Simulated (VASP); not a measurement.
These are PBE GGA, VASP's PBE PAW potentials (set 64) (plane waves; VASP) values and carry that method's errors.

VASP input:

File POSCAR:
```
Rh16S
1
    5.4076469861     0.0000000000     0.0000000000
    2.7038234931     4.6831597530     0.0000000000
   -0.0000000000    -0.0000000000    20.7106107849
Rh S
16 1
Direct
  0.0000000000   0.0000000000   0.3444760890
  0.4997692920   0.0004614160   0.3440650100
  0.0004614160   0.4997692920   0.3440650100
  0.4997692920   0.4997692920   0.3440650100
  0.1669246253   0.1669246253   0.4490255913
  0.6661517494   0.1669246253   0.4490255913
  0.1669246253   0.6661517494   0.4490255913
  0.6666670000   0.6666670000   0.4469565827
  0.8334608198   0.3330773604   0.5533503468
  0.3333330000   0.3333330000   0.5549317521
  0.8334608198   0.8334608198   0.5533503468
  0.3330773604   0.8334608198   0.5533503468
  0.0000000000   0.0000000000   0.6554064382
  0.5012129710   0.9975740579   0.6601982523
  0.9975740579   0.5012129710   0.6601982523
  0.5012129710   0.5012129710   0.6601982523
  0.0000000000   0.0000000000   0.7582145365
```

**KPOINTS**
```
K-points
0
gamma
 6 6 1
```

**INCAR**
```
! general
SYSTEM  = Rh16S
PREC    = Normal
ENCUT   = 400
LREAL   = F
LASPH   = T

! electronic loop
EDIFF   = 1E-5
NELM    = 100
NELMIN  = 4
ALGO    = Normal
LMAXMIX = 4

! smearing
ISMEAR  = 1
SIGMA   = 0.1

! functional
GGA     = PE

! ions
IBRION  = 2
NSW     = 120
ISIF    = 2
EDIFFG  = -0.03

! output
LWAVE   = T
LCHARG  = F

! other
LDIPOL  = T
IDIPOL  = 3
DIPOL   = 0.5 0.5 0.5
```

POTCAR, in this order: Rh S (PBE.64 set). Program: vasp_std.

What VASP printed:

### OUTCAR
```
 ion  position               nearest neighbor table
   1  0.000  0.000  0.344-   6 2.67   7 2.67   5 2.67   2 2.70   2 2.70   4 2.70   3 2.70   4 2.70
                             3 2.70
   2  0.500  0.000  0.344-   8 2.64   5 2.67   6 2.67   3 2.70   4 2.70   1 2.70   1 2.70   3 2.71
                             4 2.71
   3  0.000  0.500  0.344-   8 2.64   5 2.67   7 2.67   4 2.70   2 2.70   1 2.70   1 2.70   4 2.71
                             2 2.71
   4  0.500  0.500  0.344-   8 2.64   7 2.67   6 2.67   3 2.70   2 2.70   1 2.70   1 2.70   3 2.71
                             2 2.71
   5  0.167  0.167  0.449-   9 2.67  12 2.67   1 2.67   2 2.67   3 2.67  10 2.69   6 2.70   7 2.70
                             8 2.70   8 2.70   6 2.71   7 2.71
   6  0.666  0.167  0.449-   9 2.67  11 2.67   1 2.67   4 2.67   2 2.67  10 2.69   5 2.70   7 2.70
                             8 2.70   8 2.70   5 2.71   7 2.71
   7  0.167  0.666  0.449-  12 2.67  11 2.67   1 2.67   4 2.67   3 2.67  10 2.69   6 2.70   5 2.70
                             8 2.70   8 2.70   6 2.71   5 2.71
   8  0.667  0.667  0.447-   3 2.64   2 2.64   4 2.64  11 2.70  12 2.70   9 2.70   7 2.70   7 2.70
                             5 2.70   6 2.70   5 2.70   6 2.70
   9  0.833  0.333  0.553-  13 2.63   6 2.67   5 2.67   8 2.70  12 2.70  11 2.70  10 2.70  10 2.70
                            16 2.71  15 2.71  12 2.71  11 2.71
  10  0.333  0.333  0.555-  15 2.69  14 2.69  16 2.69   5 2.69   6 2.69   7 2.69   9 2.70   9 2.70
                            11 2.70  12 2.70  11 2.70  12 2.70
  11  0.833  0.833  0.553-  13 2.63   7 2.67   6 2.67   8 2.70  12 2.70   9 2.70  10 2.70  10 2.70
                            14 2.71  15 2.71  12 2.71   9 2.71
  12  0.333  0.833  0.553-  13 2.63   7 2.67   5 2.67   8 2.70  11 2.70   9 2.70  10 2.70  10 2.70
                            16 2.71  14 2.71  11 2.71   9 2.71
  13  0.000  0.000  0.655-  17 2.13  12 2.63   9 2.63  11 2.63  14 2.71  14 2.71  16 2.71  15 2.71
                            15 2.71  16 2.71
  14  0.501  0.998  0.660-  15 2.68  16 2.68  10 2.69  11 2.71  12 2.71  13 2.71  13 2.71  15 2.72
                            16 2.72
  15  0.998  0.501  0.660-  16 2.68  14 2.68  10 2.69  11 2.71   9 2.71  13 2.71  13 2.71  16 2.72
                            14 2.72
  16  0.501  0.501  0.660-  15 2.68  14 2.68  10 2.69   9 2.71  12 2.71  13 2.71  13 2.71  15 2.72
                            14 2.72
  17  0.000  0.000  0.758-  13 2.13
  LATTYP: Found a hexagonal cell.
 ALAT       =     5.4076470626
 C/A-ratio  =     3.8298747209
 Subroutine PRICEL returns:
 Original cell was already a primitive cell.
 Subroutine GETGRP returns: Found  6 space group operations
...
```

OSZICAR:
```
       N       E                     dE             d eps       ncg     rms          rms(c)
DAV:   1     0.845131557572E+03    0.84513E+03   -0.60308E+04  1276   0.120E+03
DAV:   2    -0.637004143626E+02   -0.90883E+03   -0.86386E+03  1382   0.287E+02
DAV:   3    -0.119039686985E+03   -0.55339E+02   -0.50625E+02  1736   0.615E+01
DAV:   4    -0.122434417562E+03   -0.33947E+01   -0.31940E+01  1712   0.138E+01
DAV:   5    -0.122606955703E+03   -0.17254E+00   -0.16793E+00  1832   0.302E+00    0.385E+01
DAV:   6    -0.117198318266E+03    0.54086E+01   -0.28681E+01  1566   0.208E+01    0.192E+01
DAV:   7    -0.319829006922E+03   -0.20263E+03   -0.75762E+02  2216   0.147E+02    0.102E+02
DAV:   8    -0.150222239831E+03    0.16961E+03   -0.39611E+02  1846   0.448E+01    0.440E+01
DAV:   9    -0.125592519732E+03    0.24630E+02   -0.10394E+02  1686   0.421E+01    0.316E+01
DAV:  10    -0.115169690983E+03    0.10423E+02   -0.41698E+01  1716   0.259E+01    0.814E+00
DAV:  11    -0.114615332126E+03    0.55436E+00   -0.91158E+00  1840   0.106E+01    0.408E+00
DAV:  12    -0.114798358070E+03   -0.18303E+00   -0.19807E+00  1534   0.624E+00    0.515E+00
DAV:  13    -0.114616461481E+03    0.18190E+00   -0.45332E-01  1502   0.414E+00    0.232E+00
DAV:  14    -0.114623761895E+03   -0.73004E-02   -0.14731E-01  1568   0.220E+00    0.210E+00
DAV:  15    -0.114603099862E+03    0.20662E-01   -0.10128E-01  1534   0.194E+00    0.159E+00
DAV:  16    -0.114617375013E+03   -0.14275E-01   -0.13095E-01  1544   0.199E+00    0.164E+00
DAV:  17    -0.114596898029E+03    0.20477E-01   -0.80089E-02  1520   0.177E+00    0.114E+00
DAV:  18    -0.114591811502E+03    0.50865E-02   -0.37328E-02  1552   0.985E-01    0.638E-01
DAV:  19    -0.114589284795E+03    0.25267E-02   -0.17320E-02  1596   0.637E-01    0.469E-01
DAV:  20    -0.114588094161E+03    0.11906E-02   -0.34330E-03  1556   0.298E-01    0.290E-01
DAV:  21    -0.114587504229E+03    0.58993E-03   -0.94721E-04  1618   0.176E-01    0.161E-01
DAV:  22    -0.114587226302E+03    0.27793E-03   -0.27590E-04  1696   0.634E-02    0.984E-02
DAV:  23    -0.114587121563E+03    0.10474E-03   -0.14793E-04  1470   0.368E-02    0.103E-01
DAV:  24    -0.114587012113E+03    0.10945E-03   -0.46629E-04  1438   0.748E-02    0.759E-02
DAV:  25    -0.114587023099E+03   -0.10986E-04   -0.68046E-05  1260   0.287E-02    0.497E-02
DAV:  26    -0.114587097103E+03   -0.74004E-04   -0.55306E-05  1028   0.262E-02    0.218E-02
DAV:  27    -0.114587189582E+03   -0.92479E-04   -0.36183E-05   990   0.192E-02    0.258E-02
DAV:  28    -0.114587264956E+03   -0.75374E-04   -0.18627E-05   858   0.139E-02    0.106E-02
DAV:  29    -0.114587308354E+03   -0.43398E-04   -0.71103E-06   762   0.735E-03    0.893E-03
DAV:  30    -0.114587341861E+03   -0.33507E-04   -0.34875E-06   674   0.482E-03    0.734E-03
DAV:  31    -0.114587371369E+03   -0.29508E-04   -0.40772E-06   724   0.512E-03    0.653E-03
DAV:  32    -0.114587381645E+03   -0.10276E-04   -0.19660E-06   710   0.316E-03    0.591E-03
DAV:  33    -0.114587382901E+03   -0.12561E-05   -0.60420E-07   650   0.199E-03
   1 F= -.11458738E+03 E0= -.11458584E+03  d E =-.114587E+03
       N       E                     dE             d eps       ncg     rms          rms(c)
DAV:   1    -0.114588414579E+03   -0.10329E-02   -0.79640E-01  1260   0.247E+00    0.473E-01
DAV:   2    -0.114609201288E+03   -0.20787E-01   -0.68442E-02  1726   0.998E-01    0.155E+00
DAV:   3    -0.114595529757E+03    0.13672E-01   -0.12864E-01  1702   0.139E+00    0.951E-01
DAV:   4    -0.114591208359E+03    0.43214E-02   -0.46766E-02  1688   0.854E-01    0.507E-01
DAV:   5    -0.114589527670E+03    0.16807E-02   -0.72722E-03  1610   0.484E-01    0.263E-01
DAV:   6    -0.114590179075E+03   -0.65141E-03   -0.29756E-03  1742   0.297E-01    0.350E-01
DAV:   7    -0.114589699676E+03    0.47940E-03   -0.25305E-03  1620   0.279E-01    0.257E-01
DAV:   8    -0.114589157690E+03    0.54199E-03   -0.16113E-03  1654   0.206E-01    0.104E-01
DAV:   9    -0.114589057324E+03    0.10037E-03   -0.44057E-04  1646   0.110E-01    0.314E-02
DAV:  10    -0.114589055647E+03    0.16770E-05   -0.71282E-05  1362   0.451E-02
   2 F= -.11458906E+03 E0= -.11458753E+03  d E =-.167275E-02
       N       E                     dE             d eps       ncg     rms          rms(c)
DAV:   1    -0.114589230662E+03   -0.17334E-03   -0.48726E-02  1260   0.613E-01    0.108E-01
DAV:   2    -0.114591688051E+03   -0.24574E-02   -0.78818E-03  1862   0.336E-01    0.549E-01
DAV:   3    -0.114589422441E+03    0.22656E-02   -0.96541E-03  1734   0.373E-01    0.152E-01
DAV:   4    -0.114589351015E+03    0.71426E-04   -0.15213E-03  1658   0.165E-01    0.108E-01
DAV:   5    -0.114589280836E+03    0.70180E-04   -0.39632E-04  1520   0.110E-01    0.554E-02
DAV:   6    -0.114589306886E+03   -0.26051E-04   -0.14136E-04  1538   0.693E-02    0.733E-02
DAV:   7    -0.114589298391E+03    0.84953E-05   -0.14326E-04  1442   0.677E-02    0.604E-02
DAV:   8    -0.114589270622E+03    0.27769E-04   -0.81937E-05  1182   0.515E-02    0.300E-02
DAV:   9    -0.114589263941E+03    0.66812E-05   -0.29063E-05   824   0.319E-02
   3 F= -.11458926E+03 E0= -.11458774E+03  d E =-.188104E-02
       N       E                     dE             d eps       ncg     rms          rms(c)
DAV:   1    -0.114589809038E+03   -0.53842E-03   -0.24128E-01  1260   0.139E+00    0.765E-02
DAV:   2    -0.114591662636E+03   -0.18536E-02   -0.72580E-03  1518   0.344E-01    0.489E-01
DAV:   3    -0.114590052506E+03    0.16101E-02   -0.73039E-03  1604   0.335E-01    0.130E-01
DAV:   4    -0.114589980754E+03    0.71752E-04   -0.11949E-03  1648   0.167E-01    0.108E-01
DAV:   5    -0.114589960221E+03    0.20533E-04   -0.30147E-04  1616   0.973E-02    0.834E-02
DAV:   6    -0.114589904122E+03    0.56099E-04   -0.19561E-04  1580   0.813E-02    0.308E-02
DAV:   7    -0.114589897361E+03    0.67611E-05   -0.49562E-05  1056   0.389E-02
   4 F= -.11458990E+03 E0= -.11458824E+03  d E =-.633420E-03
```

**OUTCAR**
```
------------------------ aborting loop because EDIFF is reached ----------------------------------------
  FORCE on cell =-STRESS in cart. coord.  units (eV):
  Direction    XX          YY          ZZ          XY          YZ          ZX
  --------------------------------------------------------------------------------------
  Total       -6.7702019     -6.7702021      0.3088707     -0.0000000      0.0000000     -0.0000000
  in kB      -20.6810216    -20.6810224      0.9435113     -0.0000000      0.0000000     -0.0000000
  external PRESSURE =     -13.4728442 kB  Pullay stress =       0.0000000 kB
  volume of cell :      524.49
      direct lattice vectors                 reciprocal lattice vectors
     5.407646986  0.000000000  0.000000000     0.184923314 -0.106765523  0.000000000
     2.703823493  4.683159753  0.000000000     0.000000000  0.213531046  0.000000000
     0.000000000  0.000000000 20.710610785     0.000000000  0.000000000  0.048284428
 POSITION                                       TOTAL-FORCE (eV/Angst)
 -----------------------------------------------------------------------------------
      0.00000      0.00000      7.13206        -0.000000      0.000000     -0.007586
      2.70382      0.00432      7.12208         0.000000      0.004987     -0.021317
      1.35565      2.33942      7.12208         0.004319     -0.002493     -0.021317
      4.05200      2.33942      7.12208        -0.004319     -0.002493     -0.021317
      1.35482      0.78221      9.29932        -0.007414     -0.004281      0.002752
      4.05283      0.78221      9.29932         0.007414     -0.004281      0.002752
      2.70383      3.11875      9.29932         0.000000      0.008561      0.002752
      5.40765      3.12211      9.25451         0.000000      0.000000     -0.010551
      5.40764      1.56156     11.46541         0.000000      0.000707      0.003910
      2.70382      1.56105     11.49190         0.000000      0.000000      0.001306
      6.75911      3.90238     11.46541        -0.000612     -0.000353      0.003910
      4.05617      3.90238     11.46541         0.000612     -0.000353      0.003910
      0.00000      0.00000     13.57779        -0.000000      0.000000     -0.021005
      5.40765      4.67365     13.67503         0.000000      0.006234      0.024684
      6.75132      2.34634     13.67503         0.005399     -0.003117      0.024684
      4.06397      2.34634     13.67503        -0.005399     -0.003117      0.024684
      0.00000      0.00000     15.69538        -0.000000      0.000000      0.007748
 -----------------------------------------------------------------------------------
    total drift:                               -0.000012     -0.000007      0.003530
  FREE ENERGIE OF THE ION-ELECTRON SYSTEM (eV)
  ---------------------------------------------------
  free  energy   TOTEN  =      -114.5898973612 eV

  energy  without entropy=     -114.5849374906  energy(sigma->0) =     -114.58824407

 reached required accuracy - stopping structural energy minimisation
```
(Selected blocks of OUTCAR.)

CONTCAR:
```
Rh16S
   1.00000000000000
     5.4076469860999996    0.0000000000000000    0.0000000000000000
     2.7038234930999998    4.6831597530000000    0.0000000000000000
     0.0000000000000000    0.0000000000000000   20.7106107848999983
  Rh              S
    16     1
Direct
     0.0000000000000000    0.0000000000000000    0.3443672741814419
     0.4995391448833533    0.0009217102333005    0.3438856755030171
     0.0009217102333005    0.4995391448833533    0.3438856755030171
     0.4995391448833533    0.4995391448833533    0.3438856755030171
     0.1670253987106510    0.1670253987106510    0.4490121880070830
     0.6659502025786954    0.1670253987106510    0.4490121880070830
     0.1670253987106510    0.6659502025786954    0.4490121880070830
     0.6666669999999968    0.6666669999999968    0.4468487432972631
     0.8332785372498516    0.3334419255002995    0.5536007043993660
     0.3333330000000032    0.3333330000000032    0.5548799976064092
     0.8332785372498516    0.8332785372498516    0.5536007043993660
     0.3334419255002995    0.8332785372498516    0.5536007043993660
     0.0000000000000000    0.0000000000000000    0.6555958486515282
     0.5010156954343061    0.9979686090313931    0.6602909294221254
     0.9979686090313931    0.5010156954343061    0.6602909294221254
     0.5010156954343061    0.5010156954343061    0.6602909294221254
     0.0000000000000000    0.0000000000000000    0.7578426439685890
```

The cell is a thin slab with vacuum, built from Rh (fcc): (111) face, S adsorbed on top of a Rh atom. Symmetry holds S over that atom during the relaxation, so this isn't the stable adsorption site: S on Rh(111) prefers the threefold hollows.
